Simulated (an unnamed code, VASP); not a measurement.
# Ta72C (C in Ta(100), 2x2) in two plane-wave programs, part 2 of 2

One calculation is typed for both programs; each brings its own data sets. How far apart do they land? Of the first pair: The structure shown is the start of the unnamed-code relaxation below; VASP solves that cell, so the two are compared at the walk's first step.

VASP 6.6.1 and the unnamed code.

So far. Step 3 (VASP: single point, PBE, start cell, pair 1): The run ends at a pressure of 6.27 GPa, with forces up to 19 eV/Å.

### Step 4. Comparison

Known differences besides the potentials themselves: the data sets hold 940 valence electrons in the unnamed code (on its PAW soft_1 files) and 796 in VASP; the cutoff is 420 eV in the unnamed code and 520 eV in VASP (PREC = Accurate, projectors in real space). Total energies have different zeros and are not compared.

Forces on 8 of the 73 atoms, those with the largest forces and the largest differences (eV/Å; atoms numbered as in POSCAR):

| atom | unnamed code x, y, z | VASP x, y, z |
| --- | --- | --- |
| Ta30 | -0.244, 0.244, -0.182 | -0.246, 0.246, -0.183 |
| Ta31 | 0.244, -0.244, -0.182 | 0.246, -0.246, -0.183 |
| Ta32 | 0.244, 0.244, -0.182 | 0.246, 0.246, -0.183 |
| Ta36 | 0.000, 0.000, -18.939 | 0.000, 0.000, -19.317 |
| Ta39 | 0.117, -0.117, 0.000 | 0.124, -0.124, 0.000 |
| Ta44 | 0.000, 0.000, 18.939 | 0.000, 0.000, 19.317 |
| Ta46 | -0.244, 0.244, 0.182 | -0.246, 0.246, 0.183 |
| Ta47 | 0.244, -0.244, 0.182 | 0.246, -0.246, 0.183 |

The forces differ by 36 meV/Å r.m.s., which is 2.0 % of the r.m.s. force of 1.848 eV/Å (both taken over all components). VASP's last cycles still show a density residual of 2e-03, so its state may not be settled.

### Step 5. The unnamed code: relaxation, PBE

This run makes the geometry at which the two programs are then compared.

The structure compared here is the end of the unnamed-code relaxation.

This is the run of step 2 again, met here at its other cell.

### Step 6. VASP: single point, PBE, relaxed atoms in a fixed cell, pair 2

The same cell, functional, mesh and smearing now go to VASP, with its own data sets.

The input, INCAR:

```
SYSTEM = Ta72C
PREC = Accurate
ENCUT = 520
EDIFF = 1E-06
NELM = 120
ISMEAR = -1
SIGMA = 0.1
LREAL = Auto
ALGO = Normal
GGA = PE
NBANDS = 464
LASPH = .TRUE.
LORBIT = 11
LWAVE = .FALSE.
LCHARG = .FALSE.
ISIF = 2
GGA_COMPAT = .FALSE.
KPAR = 4
```

The input, POSCAR:

```
Ta72C
1.0
    6.6051200000      0.0000000000      0.0000000000
    0.0000000000      6.6051200000      0.0000000000
    0.0000000000      0.0000000000     29.7230400000
Ta C
72 1
Direct
    1.0000000000      1.0000000000      0.0277777778
    1.0000000000      0.5000000000      0.0277777778
    0.5000000000      1.0000000000      0.0277777778
    0.5000000000      0.5000000000      0.0277777778
    0.2500000000      0.2500000000      0.0833333333
    0.2500000000      0.7500000000      0.0833333333
    0.7500000000      0.2500000000      0.0833333333
    0.7500000000      0.7500000000      0.0833333333
    1.0000000000      1.0000000000      0.1388888889
    1.0000000000      0.5000000000      0.1388888889
    0.5000000000      1.0000000000      0.1388888889
    0.5000000000      0.5000000000      0.1388888889
    0.2500000000      0.2500000000      0.1944444444
    0.2500000000      0.7500000000      0.1944444444
    0.7500000000      0.2500000000      0.1944444444
    0.7500000000      0.7500000000      0.1944444444
    1.0000000000      1.0000000000      0.2500000000
    1.0000000000      0.5000000000      0.2500000000
    0.5000000000      1.0000000000      0.2500000000
    0.5000000000      0.5000000000      0.2500000000
    0.2501680014      0.2501680014      0.3045107090
    0.2501680014      0.7498319986      0.3045107090
    0.7498319986      0.2501680014      0.3045107090
    0.7498319986      0.7498319986      0.3045107090
    1.0000000000      1.0000000000      0.3594942631
    1.0000000000      0.5000000000      0.3593633378
    0.5000000000      1.0000000000      0.3593633378
    0.5000000000      0.5000000000      0.3588659748
    0.2433437102      0.2433437102      0.4142749705
    0.2433437102      0.7566562898      0.4142749705
    0.7566562898      0.2433437102      0.4142749705
    0.7566562898      0.7566562898      0.4142749705
    1.0000000000      1.0000000000      0.4722602236
    1.0000000000      0.5000000000      0.4706263075
    0.5000000000      1.0000000000      0.4706263075
    0.5000000000      0.5000000000      0.4590212206
    0.2591284297      0.2591284297      0.5273774496
    0.2591284297      0.7408715703      0.5273774496
    0.7408715703      0.2591284297      0.5273774496
    0.7408715703      0.7408715703      0.5273774496
    1.0000000000      1.0000000000      0.5824410325
    1.0000000000      0.5000000000      0.5840881789
    0.5000000000      1.0000000000      0.5840881789
    0.5000000000      0.5000000000      0.5957278676
    0.2433192193      0.2433192193      0.6404632482
    0.2433192193      0.7566807807      0.6404632482
    0.7566807807      0.2433192193      0.6404632482
    0.7566807807      0.7566807807      0.6404632482
    1.0000000000      1.0000000000      0.6952655803
    1.0000000000      0.5000000000      0.6954136379
    0.5000000000      1.0000000000      0.6954136379
    0.5000000000      0.5000000000      0.6959105448
    0.2500000000      0.2500000000      0.7500000000
    0.2500000000      0.7500000000      0.7500000000
    0.7500000000      0.2500000000      0.7500000000
    0.7500000000      0.7500000000      0.7500000000
    1.0000000000      1.0000000000      0.8055555556
    1.0000000000      0.5000000000      0.8055555556
    0.5000000000      1.0000000000      0.8055555556
    0.5000000000      0.5000000000      0.8055555556
    0.2500000000      0.2500000000      0.8611111111
    0.2500000000      0.7500000000      0.8611111111
    0.7500000000      0.2500000000      0.8611111111
    0.7500000000      0.7500000000      0.8611111111
    1.0000000000      1.0000000000      0.9166666667
    1.0000000000      0.5000000000      0.9166666667
    0.5000000000      1.0000000000      0.9166666667
    0.5000000000      0.5000000000      0.9166666667
    0.2500000000      0.2500000000      0.9722222222
    0.2500000000      0.7500000000      0.9722222222
    0.7500000000      0.2500000000      0.9722222222
    0.7500000000      0.7500000000      0.9722222222
    0.5000000000      0.5000000000      0.5273781561
```

The input, KPOINTS:

```
Automatic mesh
0
Gamma
4 4 1
0 0 0
```

PAW data sets: Ta_pv and C (PBE family, release 64).

Launch:

```sh
$ mpirun -np 8 vasp_std
```

Numbers of over 12 decimals in the logs are rounded to 6 here.

Output:

```text
[banner, memory and clock lines left out]
running    8 mpi-ranks, on    1 nodes
[...]
[... a notice as in an earlier step ...]

 LDA part: xc-table for (Slater+PW92), standard interpolation
 POSCAR, INCAR and KPOINTS ok, starting setup
[...]
entering main loop
       N       E                     dE             d eps       ncg     rms          rms(c)
DAV:   1     0.917855712454E+04    0.91786E+04   -0.43456E+05  5568   0.181E+03
DAV:   2    -0.245696335219E+03   -0.94243E+04   -0.91992E+04  5576   0.562E+02
DAV:   3    -0.861165311132E+03   -0.61547E+03   -0.57334E+03  6888   0.116E+02
DAV:   4    -0.896502798318E+03   -0.35337E+02   -0.32540E+02  6536   0.214E+01
[...]
DAV:  32    -0.861565715402E+03    0.10063E-05   -0.68051E-07  3400   0.183E-03    0.134E-02
DAV:  33    -0.861565711879E+03    0.35230E-05   -0.26707E-06  3872   0.632E-03    0.251E-03
DAV:  34    -0.861565711878E+03    0.39290E-09   -0.10155E-06  3272   0.198E-03
   1 F= -.86156571E+03 E0= -.86005414E+03  d E =-.302314E+01
```

Parts of OUTCAR (step 6):

```text
  FREE ENERGIE OF THE ION-ELECTRON SYSTEM (eV)
  ---------------------------------------------------
  free  energy   TOTEN  =      -861.5657118782 eV

  energy  without entropy=     -858.5425735105  energy(sigma->0) =     -860.05414269
```

The run ends at a pressure of 4.56 GPa, with forces up to 0.26 eV/Å.

### Step 7. Differences

What differs besides the data sets and the points named for the pairs above, as far as they apply: the data sets hold 940 valence electrons in the unnamed code (on its PAW soft_1 files) and 796 in VASP. Total energies have different zeros and are not compared.

Forces on 10 of the 73 atoms, those with the largest forces and the largest differences (eV/Å; atoms numbered as in POSCAR):

| atom | unnamed code x, y, z | VASP x, y, z |
| --- | --- | --- |
| Ta17 | 0.000, 0.000, -0.149 | 0.000, 0.000, -0.150 |
| Ta18 | 0.000, 0.000, -0.260 | 0.000, 0.000, -0.260 |
| Ta19 | 0.000, 0.000, -0.260 | 0.000, 0.000, -0.260 |
| Ta36 | 0.000, 0.000, -0.002 | 0.000, 0.000, -0.031 |
| Ta39 | 0.000, 0.000, 0.001 | 0.013, -0.013, 0.002 |
| Ta44 | 0.000, 0.000, 0.000 | 0.000, 0.000, 0.029 |
| Ta53 | 0.014, 0.014, 0.221 | 0.014, 0.014, 0.222 |
| Ta54 | 0.014, -0.014, 0.221 | 0.014, -0.014, 0.222 |
| Ta55 | -0.014, 0.014, 0.221 | -0.014, 0.014, 0.222 |
| Ta56 | -0.014, -0.014, 0.221 | -0.014, -0.014, 0.222 |

The forces differ by 4.1 meV/Å r.m.s., which is 9.4 % of the r.m.s. force of 0.044 eV/Å (both taken over all components).

### Step 8. Outcome

| Item | Value |
| --- | --- |
| r.m.s. force difference (single point, PBE, start cell, pair 1) | 2.0 % of the r.m.s. force |
| r.m.s. force difference (single point, PBE, relaxed atoms in a fixed cell, pair 2) | 4.1 meV/Å |

The r.m.s. force difference is 2.0 % of the r.m.s. force (single point, PBE, start cell, pair 1), within the 3 % picked in this series as the mark of a large difference. The data sets hold unlike numbers of valence electrons (940 in the unnamed code and 796 in VASP), so part of the differences may come from the potentials. How closely two codes agree says nothing of how well the functional describes the real material.

[Lines on the potential files, build, host, timing and source positions are cut from VASP's logs without a mark.]

[Logs are printed without paths, hosts, clocks, repeated set-up lines and the standing remarks that a program may print on its own settings, such as how far it seeks lower states.]

[Hosts, paths, dates, database ids (printed as entryN), source tags and the programs' standing remarks are cut or masked in the printed files.]

[VASP runs that did not converge can be left out without a line of their own.]
